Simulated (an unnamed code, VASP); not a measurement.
**Cross-check of HfS2 between VASP and the unnamed code**

Wanted: the spread between two codes on one cell, functional and k mesh. Of the first pair: The structure shown is the start of the unnamed-code relaxation below; VASP solves that cell, so the two are compared at the walk's first step.

Method: plane waves, with VASP 6.6.1 beside it; PBE with D3(BJ), in the unnamed code.

**1. The starting structure**

The cell holds 18 atoms: 6 Hf and 12 S. Its edges and angles: a = 3.630 Å, b = 3.630 Å, c = 88.100 Å, α = 90.0°, β = 90.0°, γ = 120.0°. Vacuum lies along c. The height across the vacuum is the one that the program set for its solve, not the one typed.

**2. The unnamed code: relaxation, PBE with D3(BJ)**

The unnamed code runs on its PAW soft_1 files.

The two programs are compared at the cell with which this relaxation starts, whose forces are those of its first step.

input.yaml reads:

```yaml
crystal:
  lattice:
    - [3.63, 0.0, 0.0]
    - [-1.815, 3.14367, 0.0]
    - [0.0, 0.0, 48.15]
  atoms:
    - { symbol: Hf, position: [0.0, 0.0, 0.196262] }
    - { symbol: S, position: [0.333333, 0.666667, 0.226376] }
    - { symbol: S, position: [0.666667, 0.333333, 0.166147] }
    - { symbol: Hf, position: [0.0, 0.0, 0.317757] }
    - { symbol: S, position: [0.333333, 0.666667, 0.347871] }
    - { symbol: S, position: [0.666667, 0.333333, 0.287643] }
    - { symbol: Hf, position: [0.0, 0.0, 0.439252] }
    - { symbol: S, position: [0.333333, 0.666667, 0.469367] }
    - { symbol: S, position: [0.666667, 0.333333, 0.409138] }
    - { symbol: Hf, position: [0.0, 0.0, 0.560748] }
    - { symbol: S, position: [0.333333, 0.666667, 0.590862] }
    - { symbol: S, position: [0.666667, 0.333333, 0.530633] }
    - { symbol: Hf, position: [0.0, 0.0, 0.682243] }
    - { symbol: S, position: [0.333333, 0.666667, 0.712357] }
    - { symbol: S, position: [0.666667, 0.333333, 0.652129] }
    - { symbol: Hf, position: [0.0, 0.0, 0.803738] }
    - { symbol: S, position: [0.333333, 0.666667, 0.833853] }
    - { symbol: S, position: [0.666667, 0.333333, 0.773624] }
  periodic: [true, true, false]
kpoints:
  mp_grid: { grid: [9, 9, 1] }
hamiltonian:
  xc: pbe
  dispersion: d3bj
  pseudopotentials: { kind: paw, paw: { folder: soft_1 } }
scf:
  occupations: { method: gaussian, width: 0.02 }
output:
  forces: true
  stress: true
  eigenvalues: true
relax:
  adjacent_minimum: "off"
  f_tol: 0.004
  max_steps: 80
  cell: { stress_2d_tol: 0.01 }
```

Started as:

```sh
$ dft run input.yaml --threads 8 --pin off --max-ram 20480MiB --backend cpu --events-out ev --progress --plain --runs-dir out
```

Numbers of over 12 decimals in the logs are rounded to 6 here.

Output:

```text
Warning: crystal.periodic: the lattice vector that does not repeat stood 0.000° off the slab's normal, 48.150 Å along it as the deck builds it. The run solves the slab on a vector along the normal, 88.100 Å long, with every atom where it was (on the deck's vector they left 16.00 Å outside them, and the widest stretch free of ions among them is 2.95 Å). A fractional position that the run reports is one of the run's ce [...]
[...]
atom   3  S      0.00000000     0.00000000     0.00027420
  atom   4  Hf    -0.00000000    -0.00000000     0.00002768
  atom   5  S     -0.00000000    -0.00000000    -0.00024077
  atom   6  S      0.00000000     0.00000000     0.00029421
  atom   7  Hf     0.00000000     0.00000000     0.00039312
  atom   8  S     -0.00000000    -0.00000000     0.00050389
  atom   9  S      0.00000000     0.00000000     0.00012530
  atom  10  Hf    -0.00000000    -0.00000000    -0.00039312
  atom  11  S     -0.00000000    -0.00000000    -0.00012530
  atom  12  S      0.00000000     0.00000000    -0.00050389
  atom  13  Hf     0.00000000     0.00000000    -0.00002768
  atom  14  S     -0.00000000    -0.00000000    -0.00029421
  atom  15  S      0.00000000     0.00000000     0.00024077
  atom  16  Hf     0.00000000     0.00000000     0.00023626
  atom  17  S     -0.00000000    -0.00000000    -0.00027420
  atom  18  S      0.00000000     0.00000000    -0.00007137
  max |Σ_I F_I| component: 1.88e-17 eV/Å
--- 2D stress c σ (N/m, compression-positive) ---
       -0.006778      -0.000000       0.000000
        0.000000      -0.006778      -0.000000
        0.000000      -0.000000      -0.000000
  P = ½ c Tr σ = -0.0068 N/m
--- Band table (eV; the first three rows and the last of 12) ---
  k-point 0: bands = ["-68.2733", "-68.2733", "-68.2732", "-68.2732", "-68.2722", "-68.2722", "-36.9327", "-36.9326", "-36.9324", "-36.9324", "-36.9283", "-36.9283", "-36.8173", "-36.8173", "-36.8173", "-36.8173", "-36.8172", "-36.8172", "-36.8172", "-36.8172", "-36.8144", "-36.8144", "-36.8144", "-36.8144", "-19.4497", "-19.4066", "-19.3435", "-19.2718", "-19.2066", "-19.1665", "-18.4944", "-18.4590", "-18.4245", "- [...]
  k-point 1: bands = ["-68.2724", "-68.2724", "-68.2724", "-68.2724", "-68.2713", "-68.2713", "-36.9279", "-36.9278", "-36.9276", "-36.9276", "-36.9235", "-36.9235", "-36.8420", "-36.8420", "-36.8418", "-36.8418", "-36.8390", "-36.8390", "-36.8228", "-36.8228", "-36.8227", "-36.8227", "-36.8199", "-36.8199", "-19.3099", "-19.2681", "-19.2067", "-19.1363", "-19.0716", "-19.0318", "-18.4754", "-18.4418", "-18.4097", "- [...]
  k-point 2: bands = ["-68.2703", "-68.2703", "-68.2703", "-68.2703", "-68.2692", "-68.2692", "-36.9164", "-36.9162", "-36.9161", "-36.9161", "-36.9121", "-36.9121", "-36.9031", "-36.9031", "-36.9030", "-36.9030", "-36.8998", "-36.8998", "-36.8368", "-36.8368", "-36.8367", "-36.8367", "-36.8338", "-36.8338", "-18.9460", "-18.9100", "-18.8567", "-18.7945", "-18.7355", "-18.6989", "-18.4214", "-18.3932", "-18.3681", "- [...]
  k-point 11: bands = ["-68.2653", "-68.2653", "-68.2652", "-68.2652", "-68.2642", "-68.2642", "-36.9602", "-36.9602", "-36.9602", "-36.9602", "-36.9600", "-36.9600", "-36.9600", "-36.9600", "-36.9569", "-36.9569", "-36.9566", "-36.9566", "-36.8863", "-36.8862", "-36.8860", "-36.8860", "-36.8821", "-36.8821", "-18.2945", "-18.2945", "-18.2944", "-18.2944", "-18.2944", "-18.2944", "-18.2939", "-18.2939", "-18.2923", " [...]
--- Relaxed structure (7 steps of the walk, 5 accepted, 1 SCFs on fresh bases) ---
  F+E_penalty+E_count = -105191.73904093 eV   max|allowed force component| = 5.039e-4 eV/Å   (the final SCF, on the basis selected at the relaxed cell)
  cell:  # Å, volume = 993.3444 Å³
    - [3.608248, 0, 0]
    - [-1.804124, 3.124835, 0]
    - [0, 0, 88.100088]
  atoms:
    - { symbol: Hf, position: [1.1320928697345498e-18, 2.264185739469101e-18, 0.109448] }
    - { symbol: S, position: [0.333333, 0.666667, 0.125977] }
    - { symbol: S, position: [0.666667, 0.333333, 0.092881] }
    - { symbol: Hf, position: [7.148878427089367e-19, 1.4297756854178763e-18, 0.175045] }
    - { symbol: S, position: [0.333333, 0.666667, 0.191565] }
    - { symbol: S, position: [0.666667, 0.333333, 0.158523] }
    - { symbol: Hf, position: [2.366435047522756e-19, 4.732870095045512e-19, 0.240524] }
    - { symbol: S, position: [0.333333, 0.666667, 0.257044] }
    - { symbol: S, position: [0.666667, 0.333333, 0.224004] }
    - { symbol: Hf, position: [-2.36643504752275e-19, -4.73287009504551e-19, 0.306013] }
    - { symbol: S, position: [0.333333, 0.666667, 0.322533] }
    - { symbol: S, position: [0.666667, 0.333333, 0.289494] }
    - { symbol: Hf, position: [-7.148878427089376e-19, -1.429775685417876e-18, 0.371493] }
    - { symbol: S, position: [0.333333, 0.666667, 0.388015] }
    - { symbol: S, position: [0.666667, 0.333333, 0.354972] }
    - { symbol: Hf, position: [-1.1320928697345504e-18, -2.2641857394691012e-18, 0.437090] }
    - { symbol: S, position: [0.333333, 0.666667, 0.453657] }
    - { symbol: S, position: [0.666667, 0.333333, 0.420561] }
```

Run time: 7 min. Hardware: 8 threads of Arm Neoverse N1, shared host; peak memory 5.2 GiB.

**3. VASP: single point, PBE with D3(BJ), start cell, pair 1**

The same cell, functional, mesh and smearing now go to VASP, with its own data sets.

Lines of VASP's logs that name or quote its potential files are left out.

INCAR reads:

```
SYSTEM = HfS2
PREC = Accurate
ENCUT = 400
EDIFF = 1E-06
NELM = 120
ISMEAR = 0
SIGMA = 0.02
LREAL = .FALSE.
ALGO = Normal
GGA = PE
IVDW = 12
NBANDS = 84
LASPH = .TRUE.
LORBIT = 11
LWAVE = .FALSE.
LCHARG = .FALSE.
ISIF = 2
LDIPOL = .TRUE.
IDIPOL = 3
DIPOL = 0.5 0.5 0.273
LVHAR = .TRUE.
GGA_COMPAT = .FALSE.
EFERMI = MIDGAP
NELMDL = -8
KPAR = 4
```

POSCAR reads:

```
HfS2
1.0
    3.6299990000      0.0000000000      0.0000000000
   -1.8149990000      3.1436710000      0.0000000000
    0.0000000000      0.0000000000     88.1000880000
Hf S
6 12
Direct
    0.0000000000      0.0000000000      0.1072645353
    0.0000000000      0.0000000000      0.1736661148
    0.0000000000      0.0000000000      0.2400676830
    0.0000000000      0.0000000000      0.3064697960
    0.0000000000      0.0000000000      0.3728713642
    0.0000000000      0.0000000000      0.4392729437
    0.3333333333      0.6666666667      0.1237229638
    0.6666666667      0.3333333333      0.0908055620
    0.3333333333      0.6666666667      0.1901245433
    0.6666666667      0.3333333333      0.1572076750
    0.3333333333      0.6666666667      0.2565266564
    0.6666666667      0.3333333333      0.2236092545
    0.3333333333      0.6666666667      0.3229282245
    0.6666666667      0.3333333333      0.2900108227
    0.3333333333      0.6666666667      0.3893298041
    0.6666666667      0.3333333333      0.3564129357
    0.3333333333      0.6666666667      0.4557319170
    0.6666666667      0.3333333333      0.4228145152
```

KPOINTS reads:

```
Automatic mesh
0
Gamma
9 9 1
0 0 0
```

The projector-augmented-wave data sets are Hf_pv and S (PBE family, release 64).

Started as:

```sh
$ mpirun -np 4 vasp_std
```

Output:

```text
[banner, memory and clock lines left out]
running    4 mpi-ranks, on    1 nodes
 distrk:  each k-point on    1 cores,    4 groups
 distr:  one band on    1 cores,    1 groups

 POSCAR found type information on POSCAR HfS
 POSCAR found :  2 types and      18 ions
|                                                                             |
|               ----> ADVICE to this user running VASP <----                  |
|                                                                             |
|     You have a (more or less) 'large supercell' and for larger cells it     |
|     might be more efficient to use real-space projection operators.         |
|     Therefore, try LREAL= Auto in the INCAR file.                           |
|     Mind: For very accurate calculation, you might also keep the            |
|     reciprocal projection scheme (i.e. LREAL=.FALSE.).                      |
|                                                                             |

 LDA part: xc-table for (Slater+PW92), standard interpolation
|                                                                             |
|           W    W    AA    RRRRR   N    N  II  N    N   GGGG   !!!           |
|           W    W   A  A   R    R  NN   N  II  NN   N  G    G  !!!           |
|           W    W  A    A  R    R  N N  N  II  N N  N  G       !!!           |
|           W WW W  AAAAAA  RRRRR   N  N N  II  N  N N  G  GGG   !            |
|           WW  WW  A    A  R   R   N   NN  II  N   NN  G    G                |
|           W    W  A    A  R    R  N    N  II  N    N   GGGG   !!!           |
|                                                                             |
|     One of the lattice vectors is very long (>50 A), but AMIN is rather     |
|     large. This can spoil convergence since charge sloshing might occur     |
|     along the long lattice vector. If problems with convergence are         |
|     observed, try to decrease AMIN to a smaller value (e.g. 0.01).          |
|     Note: This warning only applies if the self-consistency cycle is        |
|     used.                                                                   |
|                                                                             |

 POSCAR, INCAR and KPOINTS ok, starting setup
 FFT: planning ... GRIDC
 FFT: planning ... GRID_SOFT
 FFT: planning ... GRID
 WAVECAR not read
 entering main loop
       N       E                     dE             d eps       ncg     rms          rms(c)
DAV:   1     0.836588174638E+03    0.83659E+03   -0.52440E+04  2520   0.102E+03
DAV:   2    -0.434775616196E+02   -0.88007E+03   -0.85812E+03  2632   0.256E+02
DAV:   3    -0.144647534775E+03   -0.10117E+03   -0.99915E+02  2364   0.788E+01
DAV:   4    -0.148166413823E+03   -0.35189E+01   -0.34949E+01  2496   0.167E+01
DAV:   5    -0.148301504286E+03   -0.13509E+00   -0.13492E+00  2612   0.315E+00
DAV:   6    -0.148306198571E+03   -0.46943E-02   -0.46923E-02  2552   0.607E-01
DAV:   7    -0.148306413901E+03   -0.21533E-03   -0.21530E-03  2748   0.122E-01
DAV:   8    -0.148306420230E+03   -0.63289E-05   -0.63279E-05  2436   0.196E-02    0.120E+02
DAV:   9    -0.137881863911E+03    0.10425E+02   -0.31296E+01  2156   0.129E+01    0.849E+01
DAV:  10    -0.138061127553E+03   -0.17926E+00   -0.14756E+01  2356   0.108E+01    0.127E+01
DAV:  11    -0.137366798349E+03    0.69433E+00   -0.30252E+00  2148   0.505E+00    0.744E+00
DAV:  12    -0.137355934526E+03    0.10864E-01   -0.57703E-01  2536   0.190E+00    0.318E+00
DAV:  13    -0.137349398612E+03    0.65359E-02   -0.81712E-02  2164   0.695E-01    0.136E+00
DAV:  14    -0.137347760759E+03    0.16379E-02   -0.18091E-02  2304   0.354E-01    0.427E-01
[...]
DAV:  24    -0.137348140912E+03   -0.41944E-04   -0.12762E-06  1508   0.197E-03    0.308E-03
DAV:  25    -0.137348150728E+03   -0.98163E-05   -0.15406E-07  1196   0.962E-04    0.269E-03
DAV:  26    -0.137348157646E+03   -0.69179E-05   -0.52538E-08  1036   0.554E-04    0.217E-03
DAV:  27    -0.137348174219E+03   -0.16573E-04   -0.18774E-07  1220   0.759E-04    0.762E-04
DAV:  28    -0.137348177952E+03   -0.37330E-05   -0.57375E-08  1152   0.430E-04    0.847E-04
DAV:  29    -0.137348179514E+03   -0.15620E-05   -0.11448E-08  1016   0.247E-04    0.561E-04
DAV:  30    -0.137348182520E+03   -0.30063E-05   -0.38542E-08  1132   0.318E-04    0.516E-04
DAV:  31    -0.137348183090E+03   -0.56984E-06   -0.58859E-09  1008   0.175E-04
   1 F= -.14296919E+03 E0= -.14296919E+03  d E =0.000000E+00
```

Hardware: 4 MPI ranks of AMD EPYC 9R14 (Zen 4), shared host.

(Part 1 of 3 ends here.)

[Lines on the potential files, build, host, timing and source positions are cut from VASP's logs without a mark.]

[Logs are printed without paths, hosts, clocks, repeated set-up lines and the standing remarks that a program may print on its own settings, such as how far it seeks lower states.]

[Hosts, paths, dates, database ids (printed as entryN), source tags and the programs' standing remarks are cut or masked in the printed files.]

[VASP runs that did not converge can be left out without a line of their own.]
